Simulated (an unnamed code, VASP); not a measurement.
# AsP (honeycomb PAs, 2 layers, AA' stacking) in two plane-wave programs, part 2 of 2

One calculation is typed for both programs; each brings its own data sets. How far apart do they land? Of the first pair: The structure shown is the start of the unnamed-code relaxation below; VASP solves that cell, so the two are compared at the walk's first step.

VASP 6.6.1 and the unnamed code.

So far: Set-up; the unnamed code: relaxation, PBE with D3(BJ); VASP: single point, PBE with D3(BJ), start cell, pair 1.

## 4. Differences

Known differences besides the potentials themselves: the data sets hold 40 valence electrons in the unnamed code (on its default PAW (the set named soft_2) files) and 20 in VASP; the cutoff is 420 eV in the unnamed code and 400 eV in VASP. Total energies have different zeros and are not compared.

Forces (eV/Å; atoms numbered as in POSCAR):

```csv
atom,"unnamed code x, y, z","VASP x, y, z"
As1,"0.000, 0.000, -0.077","0.000, 0.000, -0.108"
As2,"0.000, 0.000, 0.286","0.000, 0.000, 0.258"
P3,"0.000, 0.000, -0.294","0.000, 0.000, -0.266"
P4,"0.000, 0.000, 0.084","0.000, 0.000, 0.116"
```

The forces differ by 17 meV/Å r.m.s., which is 14.9 % of the r.m.s. force of 0.116 eV/Å (both taken over all components). Where the cell holds vacuum, a pressure given here is an average over it and none of the material.

## 5. Other set-ups

Further runs change the set-up of one program: the unnamed code's method, potentials or start, or VASP's data sets, cutoff or form of LDA. The table gives that difference for each run.

```csv
run,r.m.s. force difference (meV/Å)
as above,17
VASP with the data sets As_d and P and a cutoff of 520 eV,15
```

## 6. The unnamed code: relaxation, PBE with D3(BJ)

This run makes the geometry at which the two programs are then compared.

The structure compared here is the end of the unnamed-code relaxation.

This is the run of step 2 again, met here at its other cell.

## 7. VASP: single point, PBE with D3(BJ), cell relaxed in part, pair 2

The same cell, functional, mesh and smearing now go to VASP, with its own data sets.

Input file INCAR:

```
SYSTEM = AsP
PREC = Accurate
ENCUT = 500
EDIFF = 1E-06
NELM = 120
ISMEAR = -1
SIGMA = 0.05
LREAL = .FALSE.
ALGO = Normal
GGA = PE
IVDW = 12
NBANDS = 16
LORBIT = 11
LWAVE = .FALSE.
LCHARG = .FALSE.
ISIF = 2
LDIPOL = .TRUE.
IDIPOL = 3
DIPOL = 0.5 0.5 0.5
LVHAR = .TRUE.
LASPH = .TRUE.
GGA_COMPAT = .FALSE.
EFERMI = MIDGAP
NELMDL = -8
KPAR = 2
```

Input file POSCAR:

```
AsP
1.0
    3.4210322423      0.0000000000      0.0000000000
   -1.7105161212      2.9627008290      0.0000000000
    0.0000000000      0.0000000000     22.9400000000
As P
2 2
Direct
    0.6666666667      0.3333333333      0.3575348510
    0.3333333333      0.6666666667      0.5847057791
    0.3333333333      0.6666666667      0.4152811752
    0.6666666667      0.3333333333      0.6424781948
```

Input file KPOINTS:

```
Automatic mesh
0
Gamma
12 12 1
0 0 0
```

The projector-augmented-wave data sets are As and P (PBE family, release 64).

On the command line:

```console
$ mpirun -np 2 vasp_std
```

Numbers of over 12 decimals in the logs are rounded to 6 here.

Log:

```text
[... set-up lines as in an earlier step ...]
 entering main loop
       N       E                     dE             d eps       ncg     rms          rms(c)
DAV:   1     0.120549361151E+03    0.12055E+03   -0.66123E+03   608   0.885E+02
DAV:   2    -0.800673517176E+01   -0.12856E+03   -0.12335E+03   904   0.156E+02
DAV:   3    -0.198189335447E+02   -0.11812E+02   -0.11761E+02   864   0.556E+01
DAV:   4    -0.200485141772E+02   -0.22958E+00   -0.22913E+00   864   0.931E+00
[...]
DAV:  23    -0.198402405655E+02   -0.31041E-05   -0.97563E-08   584   0.816E-04    0.267E-04
DAV:  24    -0.198402424657E+02   -0.19003E-05   -0.66975E-08   504   0.643E-04    0.248E-04
DAV:  25    -0.198402430349E+02   -0.56914E-06   -0.18835E-08   456   0.356E-04
   1 F= -.20836633E+02 E0= -.20836633E+02  d E =-.651642E-06
```

From OUTCAR (step 7):

```text
 Edisp (eV)   -0.99639

  Total       0.03703     0.03703     0.06675    -0.00000     0.00000    -0.00000
  in kB       0.25515     0.25515     0.45996    -0.00000     0.00000    -0.00000
  external pressure =        0.32 kB  Pullay stress =        0.00 kB

 POSITION                                       TOTAL-FORCE (eV/Angst)
 -----------------------------------------------------------------------------------
      1.71052      0.98757      8.20185        -0.000000     -0.000000     -0.029633
     -0.00000      1.97513     13.41315         0.000000     -0.000000     -0.029164
     -0.00000      1.97513      9.52655         0.000000      0.000000      0.029011
      1.71052      0.98757     14.73845        -0.000000      0.000000      0.029787
 -----------------------------------------------------------------------------------
    total drift:                               -0.000000     -0.000000     -0.000305

  FREE ENERGIE OF THE ION-ELECTRON SYSTEM (eV)
  ---------------------------------------------------
  free  energy   TOTEN  =       -20.8366334547 eV

  energy  without entropy=      -20.8366328031  energy(sigma->0) =      -20.83663313

[... 1 part as in an earlier step ...]

[... 2 further parts left out ...]
[key lines of the parts left out:]
E-fermi :  -1.1585
```

## 8. Comparison

What differs besides the data sets and the points named for the pairs above, as far as they apply: the data sets hold 40 valence electrons in the unnamed code (on its default PAW (the set named soft_2) files) and 20 in VASP; the cutoff is 420 eV in the unnamed code and 500 eV in VASP; the unnamed code's pressure holds a Pulay correction, VASP's none. Total energies have different zeros and are not compared.

Both answers:

```csv
quantity,unnamed code,VASP,difference
pressure (GPa),-0.01,0.03,-0.04
gap on the k mesh (eV),1.216,1.240,-0.024
```

The largest component of a force difference here is 31 meV/Å. A gap on the mesh is an upper bound, since the band edges may lie between its points. Where the cell holds vacuum, a pressure given here is an average over it and none of the material.

## 9. The unnamed code: relaxation, PBE with D3(BJ)

The two programs are compared at the cell with which this relaxation starts, whose forces are those of its first step. This pair takes another cell of the material, with 6 atoms against 4 for the pair before.

The structure compared here is the start of the unnamed-code relaxation; VASP solves that cell, so the two are compared at the walk's first step.

Input file input.yaml:

```yaml
crystal:
  lattice:
    - [3.44, 0.0, 0.0]
    - [-1.72, 2.979127389, 0.0]
    - [0.0, 0.0, 27.56]
  atoms:
    - { symbol: As, position: [0.6666666667, 0.3333333333, 0.3084179971] }
    - { symbol: P, position: [0.3333333333, 0.6666666667, 0.3563134978] }
    - { symbol: As, position: [0.3333333333, 0.6666666667, 0.4760522496] }
    - { symbol: P, position: [0.6666666667, 0.3333333333, 0.5239477504] }
    - { symbol: As, position: [0.6666666667, 0.3333333333, 0.6436865022] }
    - { symbol: P, position: [0.3333333333, 0.6666666667, 0.6915820029] }
kpoints:
  mp_grid: { grid: [12, 12, 1] }
hamiltonian:
  xc: pbe
  dispersion: d3bj
scf:
  occupations: { method: fermi_dirac, width: 0.05 }
  convergence: { dr2_threshold: 1.0e-08 }
efield:
  axis: 3
  dipole_correction: true
  ramp_position: 0.97
  ramp_width: 0.04
relax:
  f_tol: 0.01
  cell: { fix: [c, alpha, beta] }
output:
  write_potential: true
  write_density: true
  volumetric_format: npy
```

On the command line:

```console
$ dft run input.yaml --threads 4 --pin off --max-ram 8192MiB --backend cpu --events-out ev --progress --plain --runs-dir out
```

Log:

```text
[...]
Crystal: 6 atoms, lattice volume = 282.440 Å³
Basis set: ecut = 420 eV, 5505 PW (Γ), exchange–correlation on 48×48×384 points (8 copies of the dense FFT grid, shifted against one another)
[...]
- [0, 0, 27.56]
  atoms:
    - { symbol: As, position: [0.666667, 0.333333, 0.287198] }
    - { symbol: P, position: [0.333333, 0.666667, 0.335272] }
    - { symbol: As, position: [0.333333, 0.666667, 0.475995] }
    - { symbol: P, position: [0.666667, 0.333333, 0.524083] }
    - { symbol: As, position: [0.666667, 0.333333, 0.664676] }
    - { symbol: P, position: [0.333333, 0.666667, 0.712776] }
[key lines of the parts left out:]
SCF converged after 3 iterations
Free energy (F): -16836.638234 eV
Fermi energy:    1.235345 eV
Dipole field:    D = -0.051866 V/Å  (p = -0.079994 e·Å, saw-weighted, corrected)
Work function:   Φ+ = 5.5510 eV   Φ− = 4.1215 eV
P = ⅓ Tr σ = 0.0002 GPa (0.002 kbar)
```

Run time: 43 s. Hardware: 4 threads of Intel Xeon Platinum 8488C (Sapphire Rapids), shared host; peak memory 0.79 GiB.

## 10. VASP: single point, PBE with D3(BJ), start cell, pair 3

The same cell, functional, mesh and smearing now go to VASP, with its own data sets.

Changes to INCAR since step 7:

```diff
@@ -2,3 +2,3 @@
 PREC = Accurate
-ENCUT = 500
+ENCUT = 400
 EDIFF = 1E-06
@@ -11,3 +11,3 @@
 IVDW = 12
-NBANDS = 16
+NBANDS = 21
 LORBIT = 11
```

Input file POSCAR:

```
AsP
1.0
    3.4400000000      0.0000000000      0.0000000000
   -1.7200000000      2.9791270000      0.0000000000
    0.0000000000      0.0000000000     27.5600000000
As P
3 3
Direct
    0.6666666107      0.3333332214      0.3084179971
    0.3333333893      0.6666667786      0.4760522496
    0.6666666107      0.3333332214      0.6436865022
    0.3333333893      0.6666667786      0.3563134978
    0.6666666107      0.3333332214      0.5239477504
    0.3333333893      0.6666667786      0.6915820029
```

KPOINTS is that of step 7.

On the command line:

```console
$ mpirun -np 2 vasp_std
```

Log:

```text
[banner, memory and clock lines left out]
running    2 mpi-ranks, on    1 nodes
[...]
LDA part: xc-table for (Slater+PW92), standard interpolation
 POSCAR, INCAR and KPOINTS ok, starting setup
[...]
entering main loop
       N       E                     dE             d eps       ncg     rms          rms(c)
DAV:   1     0.160252294609E+03    0.16025E+03   -0.90428E+03   798   0.876E+02
DAV:   2    -0.127589731464E+02   -0.17301E+03   -0.16770E+03  1177   0.174E+02
DAV:   3    -0.292348356787E+02   -0.16476E+02   -0.16231E+02   943   0.597E+01
DAV:   4    -0.297700218953E+02   -0.53519E+00   -0.53322E+00  1187   0.121E+01
[...]
DAV:  25    -0.294544563272E+02   -0.21522E-05   -0.96352E-08   720   0.234E-03    0.360E-04
DAV:  26    -0.294544587199E+02   -0.23928E-05   -0.10265E-07   726   0.136E-03    0.582E-04
DAV:  27    -0.294544596734E+02   -0.95347E-06   -0.58481E-08   702   0.155E-03
   1 F= -.31164630E+02 E0= -.31161231E+02  d E =-.679895E-02
```

From OUTCAR (step 10):

```text
 Edisp (eV)   -1.71017

  Total      -0.29487    -0.29487     2.63462     0.00000     0.00000    -0.00000
  in kB      -1.67270    -1.67269    14.94519     0.00000     0.00000    -0.00000
  external pressure =        3.87 kB  Pullay stress =        0.00 kB

 POSITION                                       TOTAL-FORCE (eV/Angst)
 -----------------------------------------------------------------------------------
      1.72000      0.99304      8.50000        -0.000000      0.000000     -0.083573
      0.00000      1.98609     13.12000         0.000000     -0.000000      0.189492
      1.72000      0.99304     17.74000         0.000000     -0.000000      0.234744
      0.00000      1.98609      9.82000        -0.000000      0.000000     -0.253992
      1.72000      0.99304     14.44000        -0.000000     -0.000000     -0.186569
      0.00000      1.98609     19.06000         0.000000      0.000000      0.099898
 -----------------------------------------------------------------------------------
    total drift:                               -0.000000     -0.000018     -0.000377

  FREE ENERGIE OF THE ION-ELECTRON SYSTEM (eV)
  ---------------------------------------------------
  free  energy   TOTEN  =       -31.1646301467 eV

  energy  without entropy=      -31.1578311998  energy(sigma->0) =      -31.16123067

[... 3 further parts left out ...]
[key lines of the parts left out:]
E-fermi :  -0.0143
```

## 11. Side by side

What differs besides the data sets and the points named for the pairs above, as far as they apply: the data sets hold 60 valence electrons in the unnamed code (on its default PAW (the set named soft_2) files) and 30 in VASP. Total energies have different zeros and are not compared.

Forces (eV/Å; atoms numbered as in POSCAR):

```csv
atom,"unnamed code x, y, z","VASP x, y, z"
As1,"0.000, 0.000, -0.051","0.000, 0.000, -0.084"
As2,"0.000, 0.000, 0.220","0.000, 0.000, 0.189"
As3,"0.000, 0.000, 0.263","0.000, 0.000, 0.235"
P4,"0.000, 0.000, -0.284","0.000, 0.000, -0.254"
P5,"0.000, 0.000, -0.217","0.000, 0.000, -0.187"
P6,"0.000, 0.000, 0.068","0.000, 0.000, 0.100"
```

The forces differ by 18 meV/Å r.m.s., which is 16.5 % of the r.m.s. force of 0.107 eV/Å (both taken over all components). Where the cell holds vacuum, a pressure given here is an average over it and none of the material.

## 12. Results

```json
{"r.m.s. force difference (single point, PBE with D3(BJ), start cell, pair 1)": "17 meV/Å", "r.m.s. force difference (single point, PBE with D3(BJ), cell relaxed in part, pair 2)": "18 meV/Å", "r.m.s. force difference (single point, PBE with D3(BJ), start cell, pair 3)": "18 meV/Å"}
```

What this shows: The r.m.s. force difference is 18 meV/Å (single point, PBE with D3(BJ), start cell, pair 3), beyond the 12 meV/Å picked in this series as the mark of a large difference. The data sets hold unlike numbers of valence electrons (40 in the unnamed code and 20 in VASP and 60 in the unnamed code and 30 in VASP), so part of the differences may come from the potentials. For single point, PBE with D3(BJ), start cell, pair 1, no further run moves any of the tabulated differences by more than a quarter of its size. What causes the difference of the single point, PBE with D3(BJ), cell relaxed in part, pair 2 pair stays open here. What causes the difference of the single point, PBE with D3(BJ), start cell, pair 3 pair stays open here. 1 further pair of this series is not shown here. How closely two codes agree says nothing of how well the functional describes the real material.

[Lines on the potential files, build, host, timing and source positions are cut from VASP's logs without a mark.]

[Logs are printed without paths, hosts, clocks, repeated set-up lines and the standing remarks that a program may print on its own settings, such as how far it seeks lower states.]

[Hosts, paths, dates, database ids (printed as entryN), source tags and the programs' standing remarks are cut or masked in the printed files.]

[VASP runs that did not converge can be left out without a line of their own.]
